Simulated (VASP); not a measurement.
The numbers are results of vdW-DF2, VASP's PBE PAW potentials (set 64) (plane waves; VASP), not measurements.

Input for VASP

KPOINTS:
```
Automatic mesh
0
Gamma
5 5 5
0 0 0
```

### INCAR
```
! general
SYSTEM    =  CsPbCl3
PREC      =  Accurate
ENCUT     =  520
LREAL     =  .FALSE.
LASPH     =  .TRUE.   ! aspherical one-centre terms

! electronic loop
EDIFF     =  1E-7   ! SCF stop (eV)
NELM      =  100   ! most electronic steps
ALGO      =  Normal
LMAXMIX   =  4

! smearing
ISMEAR    =  -5

! functional
GGA       =  ML
LUSE_VDW  =  .TRUE.
AGGAC     =  0.0
ZAB_VDW   =  -1.8867

! ions
ISIF      =  2

! output
LWAVE     =  .FALSE.
LCHARG    =  .TRUE.
LORBIT    =  11   ! lm-projected
NEDOS     =  601

! other
LEFG      =  .TRUE.
```

**POSCAR**
```
CsPbCl3
1
    5.7891156460     0.0000000000     0.0000000000
    0.0000000000     5.7891156460     0.0000000000
    0.0000000000     0.0000000000     5.7891156460
Cs Pb Cl
1 1 3
Direct
  0.0000000000   0.0000000000   0.0000000000
  0.5000000000   0.5000000000   0.5000000000
  0.5000000000   0.0000000000   0.5000000000
  0.0000000000   0.5000000000   0.5000000000
  0.5000000000   0.5000000000   0.0000000000
```

POTCAR, in this order: Cs_sv Pb_d Cl (PBE.64 set). Program: vasp_std.

The run wrote:

File OSZICAR:
```
       N       E                     dE             d eps       ncg     rms          rms(c)
DAV:   1     0.431340037184E+03    0.43134E+03   -0.19173E+04   520   0.152E+03
DAV:   2     0.441265346450E+02   -0.38721E+03   -0.37706E+03   668   0.346E+02
DAV:   3    -0.647699753437E+01   -0.50604E+02   -0.50343E+02   598   0.136E+02
DAV:   4    -0.864711207189E+01   -0.21701E+01   -0.21662E+01   768   0.362E+01
DAV:   5    -0.870096407304E+01   -0.53852E-01   -0.53827E-01   658   0.415E+00    0.491E+00
DAV:   6    -0.733164273389E+01    0.13693E+01   -0.31171E+00   750   0.169E+01    0.291E+00
DAV:   7    -0.723337745404E+01    0.98265E-01   -0.86447E-01   774   0.575E+00    0.195E+00
DAV:   8    -0.722193122435E+01    0.11446E-01   -0.11954E-01   716   0.269E+00    0.361E-01
DAV:   9    -0.721765026494E+01    0.42810E-02   -0.28190E-02   806   0.122E+00    0.152E-01
DAV:  10    -0.721801966043E+01   -0.36940E-03   -0.21700E-03   616   0.302E-01    0.903E-02
DAV:  11    -0.721809990029E+01   -0.80240E-04   -0.47245E-04   724   0.196E-01    0.232E-02
DAV:  12    -0.721810400082E+01   -0.41005E-05   -0.36963E-05   790   0.488E-02    0.126E-02
DAV:  13    -0.721810542007E+01   -0.14192E-05   -0.31412E-06   734   0.173E-02    0.545E-03
DAV:  14    -0.721810497877E+01    0.44129E-06   -0.23806E-06   766   0.109E-02    0.918E-04
DAV:  15    -0.721810492832E+01    0.50457E-07   -0.20735E-07   534   0.441E-03
   1 F= -.72181049E+01 E0= -.72181049E+01  d E =0.000000E+00
```

OUTCAR:
```
------------------------ aborting loop because EDIFF is reached ----------------------------------------
  FORCE on cell =-STRESS in cart. coord.  units (eV):
  Direction    XX          YY          ZZ          XY          YZ          ZX
  --------------------------------------------------------------------------------------
  Total       -0.0476468     -0.0476468     -0.0476468     -0.0000000      0.0000000     -0.0000000
  in kB       -0.3934662     -0.3934662     -0.3934662     -0.0000000      0.0000000     -0.0000000
  external PRESSURE =      -0.3934662 kB  Pullay stress =       0.0000000 kB
  volume of cell :      194.02
      direct lattice vectors                 reciprocal lattice vectors
     5.789115646  0.000000000  0.000000000     0.172737955  0.000000000  0.000000000
     0.000000000  5.789115646  0.000000000     0.000000000  0.172737955  0.000000000
     0.000000000  0.000000000  5.789115646     0.000000000  0.000000000  0.172737955
 POSITION                                       TOTAL-FORCE (eV/Angst)
 -----------------------------------------------------------------------------------
      0.00000      0.00000      0.00000         0.000000      0.000000      0.000000
      2.89456      2.89456      2.89456         0.000000      0.000000      0.000000
      2.89456      0.00000      2.89456         0.000000      0.000000      0.000000
      0.00000      2.89456      2.89456         0.000000      0.000000      0.000000
      2.89456      2.89456      0.00000         0.000000      0.000000      0.000000
 -----------------------------------------------------------------------------------
    total drift:                                0.000000     -0.000000     -0.000000
  FREE ENERGIE OF THE ION-ELECTRON SYSTEM (eV)
  ---------------------------------------------------
  free  energy   TOTEN  =        -7.2181049283 eV

  energy  without entropy=       -7.2181049283  energy(sigma->0) =       -7.21810493

 total charge

# of ion       s       p       d       tot
------------------------------------------
    1        1.800   4.644   0.009   6.453
    2        1.530   0.387   9.849  11.765
    3        1.634   3.534   0.000   5.168
    4        1.634   3.534   0.000   5.168
    5        1.634   3.534   0.000   5.168
--------------------------------------------------
tot          8.231  15.632   9.858  33.721

 Electric field gradients after diagonalization (V/A^2)
 (convention: |V_zz| > |V_xx| > |V_yy|)
----------------------------------------------------------------------
 ion       V_xx      V_yy      V_zz     asymmetry (V_yy - V_xx)/ V_zz
----------------------------------------------------------------------
   1       0.000     0.000    -0.000       0.055
   2      -0.000    -0.000     0.000       0.001
   3     -37.833   -37.833    75.667       0.000
   4     -37.833   -37.833    75.667       0.000
   5     -37.833   -37.833    75.667       0.000
```
(Selected blocks of OUTCAR.)

OUTCAR:
```
 val. band max:       -0.0812721100   @ k =   0.4000   0.4000   0.4000

 cond. band min:       3.1028929892   @ k =   0.4000   0.4000   0.4000


 Fermi energy:        -0.0711698859

 k-point     1 :       0.0000    0.0000    0.0000
  band No.  band energies     occupation
      1     -20.3748      2.00000
      2     -15.9091      2.00000
      3     -15.9091      2.00000
      4     -15.7682      2.00000
      5     -15.7682      2.00000
      6     -15.7682      2.00000
      7     -13.8827      2.00000
      8     -13.2814      2.00000
      9     -13.2814      2.00000
     10      -7.1521      2.00000
     11      -7.1521      2.00000
     12      -7.1521      2.00000
     13      -6.0104      2.00000
     14      -3.2827      2.00000
     15      -3.2827      2.00000
     16      -3.2827      2.00000
     17      -1.5039      2.00000
     18      -1.5039      2.00000
     19      -1.5039      2.00000
     20      -1.4265      2.00000
     21      -1.4265      2.00000
     22      -1.4265      2.00000
     23       3.8106      0.00000
     24       4.9934      0.00000
     25       4.9934      0.00000
     26       6.0738      0.00000

 k-point     2 :       0.2000    0.0000    0.0000
  band No.  band energies     occupation
      1     -20.3743      2.00000
      2     -15.9091      2.00000
      3     -15.8885      2.00000
      4     -15.7685      2.00000
      5     -15.7685      2.00000
      6     -15.7682      2.00000
      7     -13.8458      2.00000
      8     -13.3526      2.00000
      9     -13.2808      2.00000
     10      -7.1515      2.00000
     11      -7.1474      2.00000
     12      -7.1474      2.00000
     13      -6.2989      2.00000
     14      -3.2581      2.00000
     15      -3.2581      2.00000
     16      -2.7012      2.00000
     17      -1.5398      2.00000
     18      -1.5344      2.00000
     19      -1.5344      2.00000
     20      -1.4569      2.00000
     21      -1.4569      2.00000
     22      -1.4293      2.00000
...
```

Unless said otherwise, spin-orbit coupling is left out, though it shifts the bands of the heavy elements here.

The compound is CsPbCl3 in the cubic perovskite structure, the ideal cubic form; the compound distorts at low or room temperature. It was relaxed first, which changed the volume by +10 %. The band edges printed are those of the k-mesh, which misses the R point (0.5, 0.5, 0.5), where the cubic form has its true band edges, so the gap between them is too wide.
